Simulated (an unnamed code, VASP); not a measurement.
# BAs (honeycomb BAs bilayer, AB): VASP beside the unnamed code, part 2 of 2

Wanted: the spread between two codes on one cell, functional and k mesh. Of the first pair: The structure shown is the start of the unnamed-code relaxation below; VASP solves that cell, so the two are compared at the walk's first step.

VASP 6.6.1 and the unnamed code.

So far: Starting point; the unnamed code: relaxation, PBE with D3(BJ); VASP: single point, PBE with D3(BJ), start cell, pair 1.

**3. VASP: single point, PBE with D3(BJ), start cell, pair 1 (continued)**

Level of this step: PBE with D3(BJ); plane waves and PAW (As, B) (VASP).

Numbers of over 12 decimals in the logs are rounded to 6 here.

OUTCAR, selected parts (step 3):

```text
ion  position               nearest neighbor table
   1  0.667  0.333  0.459-   3 1.96   3 1.96   3 1.96
   2  0.000  0.000  0.541-   4 1.96   4 1.96   4 1.96
   3  0.333  0.667  0.459-   1 1.96   1 1.96   1 1.96
   4  0.667  0.333  0.541-   2 1.96   2 1.96   2 1.96

  LATTYP: Found a hexagonal cell.
 ALAT       =     3.3900000000
 C/A-ratio  =    10.9144542773

 Subroutine GETGRP returns: Found  6 space group operations
 (whereof  6 operations were pure point group operations)

The static configuration has the point symmetry C_3v.

 Found     19 irreducible k-points:

   k-points           NKPTS =     19   k-points in BZ     NKDIM =     19   number of bands    NBANDS=     14

   dimension x,y,z NGX =    24 NGY =   24 NGZ =  250
   dimension x,y,z NGXF=    48 NGYF=   48 NGZF=  500

   ENCUT  =  420.0 eV  30.87 Ry    5.56 a.u.   5.66  5.66 61.83*2*pi/ulx,y,z

   NELECT =      16.0000    total number of electrons

 k-points in reciprocal lattice and weights: Automatic mesh
   0.00000000  0.00000000  0.00000000       0.007
   0.08333333 -0.00000000  0.00000000       0.042
   0.16666667  0.00000000  0.00000000       0.042
   0.25000000  0.00000000  0.00000000       0.042
   0.33333333 -0.00000000  0.00000000       0.042
   0.41666667 -0.00000000  0.00000000       0.042
   0.50000000  0.00000000  0.00000000       0.021
   0.08333333  0.08333333  0.00000000       0.042
   0.16666667  0.08333333  0.00000000       0.083
[...]
0.33333333  0.25000000  0.00000000       0.083
   0.33333333  0.33333333  0.00000000       0.014

 dipolmoment           0.000000      0.000000      0.013807 electrons x Angstroem

 average (electrostatic) potential at core
       1 -58.2453       2 -57.8772       3 -36.5845       4 -36.5696

 E-fermi :  -3.1742

 k-point     1 :       0.0000    0.0000    0.0000
  band No.  band energies     occupation
    ...
      4      -5.8301      2.00000
      5      -5.1695      2.00000
      6      -5.1695      2.00000
      7      -4.9056      2.00000
      8      -4.9056      2.00000
      9      -0.2444      0.00000
     10       0.4148      0.00000
     11       0.6014      0.00000
     12       1.0709      0.00000
     13       1.0709      0.00000
    ...

 k-point     2 :       0.0833   -0.0000    0.0000
  band No.  band energies     occupation
    ...
      4      -5.8656      2.00000
      5      -5.7280      2.00000
      6      -5.4919      2.00000
      7      -5.4059      2.00000
      8      -5.0866      2.00000
      9      -0.0355      0.00000
     10       0.5655      0.00000
     11       0.7119      0.00000
     12       1.2335      0.00000
     13       1.2761      0.00000
    ...

 k-point     3 :       0.1667    0.0000    0.0000
  band No.  band energies     occupation
    ...
      4      -7.2904      2.00000
      5      -6.8297      2.00000
      6      -5.9275      2.00000
      7      -5.5342      2.00000
      8      -5.4226      2.00000
      9      -0.3344      0.00000
     10       0.3771      0.00000
     11       1.0355      0.00000
     12       1.4898      0.00000
     13       1.7945      0.00000
    ...

 Edisp (eV)   -0.83432

  Total      -0.64776    -0.64776     2.20460     0.00000     0.00000     0.00000
  in kB      -2.81832    -2.81832     9.59199     0.00000     0.00000     0.00000
  external pressure =        1.32 kB  Pullay stress =        0.00 kB

  energy-cutoff  :      420.00
  volume of cell :      368.24
      direct lattice vectors                 reciprocal lattice vectors
     3.390000000  0.000000000  0.000000000     0.294985251  0.170309821  0.000000000
    -1.695000000  2.935826000  0.000000000     0.000000000  0.340619642  0.000000000
     0.000000000  0.000000000 37.000000000     0.000000000  0.000000000  0.027027027

 POSITION                                       TOTAL-FORCE (eV/Angst)
 -----------------------------------------------------------------------------------
      1.69500      0.97861     17.00000        -0.000000     -0.000000     -0.291161
     -0.00000      0.00000     20.00000         0.000000      0.000000      0.677448
      0.00000      1.95722     17.00000         0.000000     -0.000000     -0.447558
      1.69500      0.97861     20.00000        -0.000000     -0.000000      0.061270
 -----------------------------------------------------------------------------------
    total drift:                                0.000001     -0.000143     -0.000000

  FREE ENERGIE OF THE ION-ELECTRON SYSTEM (eV)
  ---------------------------------------------------
  free  energy   TOTEN  =       -21.8187468604 eV

  energy  without entropy=      -21.8186028693  energy(sigma->0) =      -21.81867486

 vacuum level on the upper side and lower side of the slab         1.735         1.484

 total charge
# of ion       s       p       d       tot
------------------------------------------
    1        1.173   1.682   0.077   2.932
    2        1.165   1.717   0.072   2.954
    3        0.680   1.162   0.000   1.842
    4        0.686   1.143   0.000   1.829
--------------------------------------------------
tot          3.704   5.704   0.149   9.558

[... 3 further parts left out ...]
```

**4. Side by side**

Known differences besides the potentials themselves: the unnamed code cuts the interaction across the vacuum, VASP repeats the sheet with a dipole correction (LDIPOL); the data sets hold 36 valence electrons in the unnamed code (on its default PAW (the set named soft_2) files) and 16 in VASP. Total energies have different zeros and are not compared.

Forces (eV/Å; atoms numbered as in POSCAR):

| atom | unnamed code x, y, z | VASP x, y, z |
| --- | --- | --- |
| As1 | 0.000, 0.000, -0.290 | 0.000, 0.000, -0.291 |
| As2 | 0.000, 0.000, 0.676 | 0.000, 0.000, 0.677 |
| B3 | 0.000, 0.000, -0.446 | 0.000, 0.000, -0.448 |
| B4 | 0.000, 0.000, 0.059 | 0.000, 0.000, 0.061 |

The forces differ by 0.9 meV/Å r.m.s., which is 0.4 % of the r.m.s. force of 0.250 eV/Å (both taken over all components). Where the cell holds vacuum, a pressure given here is an average over it and none of the material.

**5. The unnamed code: relaxation, PBE with D3(BJ)**

This run makes the geometry at which the two programs are then compared.

The structure compared here is the end of the unnamed-code relaxation.

This is the run of step 2 again, met here at its other cell.

**6. VASP: single point, PBE with D3(BJ), relaxed cell, pair 2**

The same cell, functional, mesh and smearing now go to VASP, with its own data sets.

Input file INCAR:

```
SYSTEM = BAs
PREC = Accurate
ENCUT = 420
EDIFF = 1E-06
NELM = 120
ISMEAR = -1
SIGMA = 0.05
LREAL = .FALSE.
ALGO = Normal
GGA = PE
IVDW = 12
NBANDS = 14
LORBIT = 11
LWAVE = .FALSE.
LCHARG = .FALSE.
ISIF = 2
LDIPOL = .TRUE.
IDIPOL = 3
DIPOL = 0.5 0.5 0.5
LVHAR = .TRUE.
LASPH = .TRUE.
GGA_COMPAT = .FALSE.
EFERMI = MIDGAP
NELMDL = -8
```

Input file POSCAR:

```
BAs
1.0
    3.3712284435      0.0000000000      0.0000000000
   -1.6856142217      2.9195694740      0.0000000000
    0.0000000000      0.0000000000     36.9999999988
As B
2 2
Direct
    0.6666666667      0.3333333333      0.4518024998
    0.0000000000      1.0000000000      0.5495266168
    0.3333333334      0.6666666666      0.4504479907
    0.6666666667      0.3333333333      0.5482228927
```

Input file KPOINTS:

```
Automatic mesh
0
Gamma
12 12 1
0 0 0
```

PAW data sets: As and B (PBE family, release 64).

Launch:

```sh
$ mpirun -np 1 vasp_std
```

Output:

```text
[... set-up lines as in an earlier step ...]
 entering main loop
       N       E                     dE             d eps       ncg     rms          rms(c)
DAV:   1     0.105212143574E+03    0.10521E+03   -0.40861E+03   532   0.637E+02
DAV:   2    -0.971709331676E+01   -0.11493E+03   -0.10705E+03   936   0.131E+02
DAV:   3    -0.222907295745E+02   -0.12574E+02   -0.12422E+02   718   0.570E+01
DAV:   4    -0.226124334526E+02   -0.32170E+00   -0.31979E+00   700   0.106E+01
[...]
DAV:  24    -0.212470133340E+02   -0.65173E-05   -0.16169E-07   500   0.192E-03    0.146E-04
DAV:  25    -0.212470169084E+02   -0.35744E-05   -0.95610E-08   428   0.954E-04    0.174E-04
DAV:  26    -0.212470171943E+02   -0.28585E-06   -0.75260E-09   572   0.415E-04
   1 F= -.21998360E+02 E0= -.21998341E+02  d E =-.387755E-04
```

From OUTCAR (step 6):

```text
 Edisp (eV)   -0.75134

  Total       0.39915     0.39915    -0.00799     0.00000     0.00000     0.00000
  in kB       1.75607     1.75607    -0.03514     0.00000     0.00000     0.00000
  external pressure =        1.16 kB  Pullay stress =        0.00 kB

 POSITION                                       TOTAL-FORCE (eV/Angst)
 -----------------------------------------------------------------------------------
      1.68561      0.97319     16.71669         0.000000     -0.000000      0.003298
      0.00000      0.00000     20.33248        -0.000000      0.000000      0.004033
      0.00000      1.94638     16.66658         0.000000      0.000000     -0.003951
      1.68561      0.97319     20.28425        -0.000000     -0.000000     -0.003380
 -----------------------------------------------------------------------------------
    total drift:                                0.000001     -0.000000     -0.000015

  FREE ENERGIE OF THE ION-ELECTRON SYSTEM (eV)
  ---------------------------------------------------
  free  energy   TOTEN  =       -21.9983602562 eV

  energy  without entropy=      -21.9983214807  energy(sigma->0) =      -21.99834087

[... 1 part as in an earlier step ...]

[... 2 further parts left out ...]
[key lines of the parts left out:]
E-fermi :  -3.0073
```

**7. Comparison**

What differs besides the data sets and the points named for the pairs above, as far as they apply: the data sets hold 36 valence electrons in the unnamed code (on its default PAW (the set named soft_2) files) and 16 in VASP. Total energies have different zeros and are not compared.

The two programs side by side:

| quantity | unnamed code | VASP | difference |
| --- | --- | --- | --- |
| gap on the k mesh (eV) | 0.649 | 0.641 | +0.008 |

The largest component of a force difference here is 4 meV/Å. A gap on the mesh is an upper bound, since the band edges may lie between its points. Where the cell holds vacuum, a pressure given here is an average over it and none of the material.

**8. Summary of results**

* r.m.s. force difference (single point, PBE with D3(BJ), start cell, pair 1): 0.36 % of the r.m.s. force
* difference in gap on the k mesh (single point, PBE with D3(BJ), relaxed cell, pair 2): 0.0083 eV

What this shows: The r.m.s. force difference is 0.36 % of the r.m.s. force (single point, PBE with D3(BJ), start cell, pair 1), within the 3 % picked in this series as the mark of a large difference. The data sets hold unlike numbers of valence electrons (36 in the unnamed code and 16 in VASP), so part of the differences may come from the potentials. Such differences can come from data sets, numerical settings and the points named under the comparisons, not from the functional's error against experiment.

[Lines on the potential files, build, host, timing and source positions are cut from VASP's logs without a mark.]

[Logs are printed without paths, hosts, clocks, repeated set-up lines and the standing remarks that a program may print on its own settings, such as how far it seeks lower states.]

[Hosts, paths, dates, database ids (printed as entryN), source tags and the programs' standing remarks are cut or masked in the printed files.]

[VASP runs that did not converge can be left out without a line of their own.]
